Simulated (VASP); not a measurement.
# GdRh (Pm-3m) in VASP: single point with LDA+U

Aim: the single point of GdRh with LDA+U.

All numbers are computed with VASP 6.6.1; they aren't measurements. Logs are shortened: lines on timing, memory, paths and dates and some standing lists are left out, and cuts for length are marked.

### Step 1. The cell of the first run

The structure is cubic, space group Pm-3m (No. 221). Conventional cell: a = 3.435 Å, b = 3.435 Å, c = 3.435 Å, α = 90.00°, β = 90.00°, γ = 90.00°. Within 3.9 Å of Gd (site symmetry m-3m) lie 8 Rh at 2.97 Å and 6 Gd at 3.44 Å. Rh (site symmetry m-3m) has 8 Gd at 2.97 Å and 6 Rh at 3.44 Å within 3.9 Å.

### Step 2. Single point, LDA+U, collinear spin, antiferromagnetic start

Input file INCAR:

```
SYSTEM = GdRh
PREC = Accurate
ENCUT = 520
EDIFF = 1E-6
ISMEAR = 0
SIGMA = 0.05
LREAL = .False.
LASPH = .True.
NELM = 150
ALGO = Normal
ISIF = 2
LWAVE = .False.
LCHARG = .True.
ISPIN = 2
MAGMOM = 7 -7 0 0
LORBIT = 11
LMAXMIX = 6
LDAU = .True.
LDAUTYPE = 2
LDAUL = 3 -1
LDAUU = 4 0
LDAUJ = 0 0
LDAUPRINT = 1
GGA = CA
LELF = .True.
LVHAR = .True.
NBANDS = 45
```

Input file KPOINTS:

```
regular mesh
0
Gamma
  8 8 4
  0 0 0
```

Input file POSCAR:

```
GdRh
1.0
    3.4350017551      0.0000000000      3.4350017551
    0.0000000000      3.4350017551      3.4350017551
    0.0000000000      0.0000000000      6.8700035102
Gd Rh
2 2
Direct
    0.0000000000      0.0000000000      0.0000000000
    0.0000000000      0.0000000000      0.5000000000
    0.5000000000      0.5000000000      0.7500000000
    0.5000000000      0.5000000000      0.2500000000
```

Potentials or basis: VASP PAW PBE potentials, release 64 (Gd, Rh_pv).

Run with:

```console
cat potpaw_PBE.64/Gd/POTCAR potpaw_PBE.64/Rh_pv/POTCAR > POTCAR
mpirun -np 1 vasp_std > vasp.out
```

OUTCAR:

```text
SYSTEM = GdRh
   PREC = Accurate
   ENCUT = 520
   EDIFF = 1E-6
   ISMEAR = 0
   LREAL = .False.
   LASPH = .True.
   NELM = 150
   ISIF = 2
   ISPIN = 2
   LORBIT = 11
   GGA = CA

 ion  position               nearest neighbor table
   1  0.000  0.000  0.000-   3 2.97   4 2.97   3 2.97   4 2.97   3 2.97   4 2.97   3 2.97   4 2.97
                             2 3.44   2 3.44   2 3.44   2 3.44   2 3.44   2 3.44
   2  0.000  0.000  0.500-   4 2.97   3 2.97   3 2.97   4 2.97   3 2.97   4 2.97   4 2.97   3 2.97
                             1 3.44   1 3.44   1 3.44   1 3.44   1 3.44   1 3.44
   3  0.500  0.500  0.750-   2 2.97   1 2.97   1 2.97   2 2.97   1 2.97   2 2.97   2 2.97   1 2.97

   4  0.500  0.500  0.250-   1 2.97   2 2.97   1 2.97   2 2.97   1 2.97   2 2.97   1 2.97   2 2.97

  LATTYP: Found a face centered cubic cell.
 ALAT       =     6.8700035102

  Lattice vectors:

 A1 = (   3.4350017551,  -3.4350017551,   0.0000000000)
 A2 = (   3.4350017551,   0.0000000000,   3.4350017551)
 A3 = (   0.0000000000,  -3.4350017551,   3.4350017551)

Analysis of symmetry for initial positions (statically):
=====================================================================
 Subroutine PRICEL returns following result:

  LATTYP: Found a simple cubic cell.
 ALAT       =     3.4350017551
[... 12 lines left out ...]
 Subroutine GETGRP returns: Found 48 space group operations
 (whereof 48 operations were pure point group operations)
 out of a pool of 48 trial point group operations.

The static configuration has the point symmetry O_h .

Analysis of symmetry for dynamics (positions and initial velocities):
=====================================================================
 Subroutine PRICEL returns following result:

  LATTYP: Found a simple cubic cell.
 ALAT       =     3.4350017551
[... 12 lines left out ...]
 Subroutine GETGRP returns: Found 48 space group operations
 (whereof 48 operations were pure point group operations)
 out of a pool of 48 trial point group operations.

The dynamic configuration has the point symmetry O_h .

Analysis of structural, dynamic, and magnetic symmetry:
[... 237 lines left out ...]
  o =  0.9904  v =  0.0000  0.0000  0.0000  0.0000  0.0000  0.0000  0.0000  0.0000  0.0000  0.0000 -0.0000 -0.0012  1.0000 -0.0009      0.0000  0.0000  0.0000  0.0000  0.0000  0.0000  0.0000  0.0000  0.0000  0.0000  0.0000  0.0000  0.0000  0.0000
  o =  0.9904  v =  0.0000  0.0000  0.0000  0.0000  0.0000  0.0000  0.0000  0.0000  0.0000  0.0000 -0.0000 -0.7906 -0.0015 -0.6124      0.0000  0.0000  0.0000  0.0000  0.0000  0.0000  0.0000  0.0000  0.0000  0.0000  0.0000  0.0000  0.0000  0.0000
  o =  0.9904  v =  0.0000  0.0000  0.0000  0.0000  0.0000  0.0000  0.0000 -0.6124 -0.0000  0.7906  0.0000  0.0000 -0.0000  0.0000      0.0000  0.0000  0.0000  0.0000  0.0000  0.0000  0.0000  0.0000  0.0000  0.0000  0.0000  0.0000  0.0000  0.0000

 number of electron      66.0000010 magnetization      -0.0000000

 Free energy of the ion-electron system (eV)
  ---------------------------------------------------
  ext. energy  EPLUGINS =         0.00000000
  ---------------------------------------------------
  free energy    TOTEN  =       -43.04133769 eV

  energy without entropy =      -43.03330954  energy(sigma->0) =      -43.03732361

 E-fermi :   6.1653     XC(G=0): -12.3447

 val. band max:        6.1642467098   @ k =   0.5000   0.1250   0.0000
 cond. band min:       6.1880056440   @ k =   0.5000   0.2500   0.0000
 fundamental gap:      0.0237589342
 Fermi energy:         6.1653350223

 spin component 1

 k-point     1 :       0.0000    0.0000    0.0000
  band No.  band energies     occupation
      1     -39.5082      1.00000
      2     -39.5082      1.00000
      3     -39.5082      1.00000
      4     -39.4858      1.00000
      5     -39.4858      1.00000
      6     -39.4858      1.00000
[... 901 lines left out ...]
     44       8.8121      0.00000
     45       9.9503      0.00000
 Fermi energy:         6.1653350223

 spin component 2

 k-point     1 :       0.0000    0.0000    0.0000
  band No.  band energies     occupation
      1     -39.5082      1.00000
      2     -39.5082      1.00000
      3     -39.5082      1.00000
      4     -39.4858      1.00000
      5     -39.4858      1.00000
      6     -39.4858      1.00000
[... 901 lines left out ...]
     44       8.8121      0.00000
     45       9.9595      0.00000

------------------------ aborting loop because EDIFF is reached ----------------------------------------

  FORCE on cell =-STRESS in cart. coord.  units (eV):
  Direction    XX          YY          ZZ          XY          YZ          ZX
  --------------------------------------------------------------------------------------
  -------------------------------------------------------------------------------------
  Total       -2.5843527     -2.5843527     -2.5843527     -0.0000000     -0.0000000     -0.0000000
  in kB      -51.0800697    -51.0800697    -51.0800697     -0.0000000     -0.0000000     -0.0000000
  external PRESSURE =     -51.0800697 kB  Pullay stress =       0.0000000 kB

 VOLUME and BASIS-vectors are now :
 -----------------------------------------------------------------------------
  energy-cutoff  :      520.00
  volume of cell :       81.06
      direct lattice vectors                 reciprocal lattice vectors
     3.435001755  0.000000000  3.435001755     0.291120666  0.000000000  0.000000000
     0.000000000  3.435001755  3.435001755     0.000000000  0.291120666  0.000000000
     0.000000000  0.000000000  6.870003510    -0.145560333 -0.145560333  0.145560333

 POSITION                                       TOTAL-FORCE (eV/Angst)
 -----------------------------------------------------------------------------------
      0.00000      0.00000      0.00000        -0.000000      0.000000     -0.000000
      0.00000      0.00000      3.43500        -0.000000      0.000000     -0.000000
      1.71750      1.71750      8.58750        -0.000000      0.000000      0.000000
      1.71750      1.71750      5.15250         0.000000     -0.000000      0.000000
 -----------------------------------------------------------------------------------
    total drift:                                0.000000      0.000000      0.000000

  FREE ENERGIE OF THE ION-ELECTRON SYSTEM (eV)
  ---------------------------------------------------
  free  energy   TOTEN  =       -43.0413376876 eV

  energy  without entropy=      -43.0333095353  energy(sigma->0) =      -43.03732361

 total charge

# of ion       s       p       d       f       tot
--------------------------------------------------
    1        2.070   5.580   0.599   6.970  15.219
    2        2.070   5.580   0.599   6.970  15.219
    3        0.405   6.133   7.295   0.000  13.833
    4        0.405   6.133   7.295   0.000  13.833
--------------------------------------------------
tot          4.950  23.426  15.787  13.941  58.104

 magnetization (x)

# of ion       s       p       d       f       tot
--------------------------------------------------
    1        0.005  -0.054   0.077   6.869   6.897
    2       -0.005   0.054  -0.077  -6.869  -6.897
    3        0.000   0.000   0.000   0.000   0.000
    4        0.000   0.000   0.000   0.000   0.000
--------------------------------------------------
tot          0.000   0.000   0.000   0.000   0.000
```

OSZICAR:

```text
N       E                     dE             d eps       ncg     rms          rms(c)
DAV:   1     0.604591216534E+03    0.60459E+03   -0.27805E+04  5214   0.766E+03
DAV:   2     0.102927977351E+03   -0.50166E+03   -0.45303E+03  4928   0.900E+02
[... 23 lines left out ...]
DAV:  26    -0.430414687665E+02    0.83230E-04   -0.58455E-05  6352   0.799E-02    0.178E+00
DAV:  27    -0.430413978736E+02    0.70893E-04   -0.47665E-05  6206   0.109E-01    0.128E+00
DAV:  28    -0.430413322507E+02    0.65623E-04   -0.12076E-04  5936   0.163E-01    0.475E-01
DAV:  29    -0.430413358588E+02   -0.36081E-05   -0.98548E-05  6520   0.694E-02    0.711E-02
DAV:  30    -0.430413377215E+02   -0.18627E-05   -0.22952E-05  5201   0.264E-02    0.975E-02
DAV:  31    -0.430413376876E+02    0.33893E-07   -0.41147E-07  3043   0.116E-02
   1 F= -.43041338E+02 E0= -.43037324E+02  d E =-.802815E-02  mag=    -0.0000
```

stdout:

```text
POSCAR found type information on POSCAR GdRh
 POSCAR found :  2 types and       4 ions
 scaLAPACK will be used
 -----------------------------------------------------------------------------
|                                                                             |
|                                                                             |
|     You enforced a specific xc type in the INCAR file but a different       |
|     I HOPE YOU KNOW WHAT YOU ARE DOING!                                     |
|                                                                             |
 -----------------------------------------------------------------------------

 LDA part: xc-table for (Slater(with rela. corr.)+CA(PZ))
 , standard interpolation
 POSCAR, INCAR and KPOINTS ok, starting setup
 FFT: planning ... GRIDC
 FFT: planning ... GRID_SOFT
 FFT: planning ... GRID
 WAVECAR not read
 entering main loop
```

It took 4.6 min on 1 thread of Intel Xeon 6975P-C (Granite Rapids), shared host; peak memory 0.29 GiB.

Results:

```yaml
Free_energy: -43.0413 eV
Pressure: -5.1 GPa
Band_gap_on_the_k_mesh: zero (filled and empty bands overlap)
Net_moment: 0.00 μB per cell
Site_moments: Gd +6.90, -6.90; Rh +0.00 μB
Valence_electrons_inside_the_program's_atomic_spheres: Gd 15.22; Rh 13.83
```

Levels at points of the mesh, in eV from the Fermi level:
Spin up:
```csv
k point,band 31,band 32,band 33,band 34,band 35,band 36
"(0.00, 0.00, 0.00)",-1.13,-1.13,-1.13,-0.63,-0.63,2.15
"(0.50, 0.00, 0.00)",-1.31,-0.68,0.15,0.26,0.51,2.00
"(0.00, 0.00, 0.50)",-2.16,-2.15,-2.15,1.98,1.98,2.14
```
Spin down:
```csv
k point,band 31,band 32,band 33,band 34,band 35,band 36
"(0.00, 0.00, 0.00)",-1.13,-1.13,-1.13,-0.63,-0.63,2.15
"(0.50, 0.00, 0.00)",-1.31,-0.68,0.15,0.26,0.51,2.00
"(0.00, 0.00, 0.50)",-2.16,-2.15,-2.15,1.98,1.98,2.14
```

Eigenvalues of the final occupation matrices:
```tsv
site	spin	trace	eigenvalues
site 1 f	1	6.93	0.99 0.99 0.99 0.99 0.99 0.99 0.99
site 1 f	2	0.05	0.00 0.00 0.00 0.01 0.01 0.01 0.01
site 2 f	1	0.05	0.00 0.00 0.00 0.01 0.01 0.01 0.01
site 2 f	2	6.93	0.99 0.99 0.99 0.99 0.99 0.99 0.99
```

Caveat: the cell stands under tension; the PAW data sets were made with another functional, which shifts forces and pressure a little; spin-orbit coupling is left out, which moves the levels of the heavy elements.
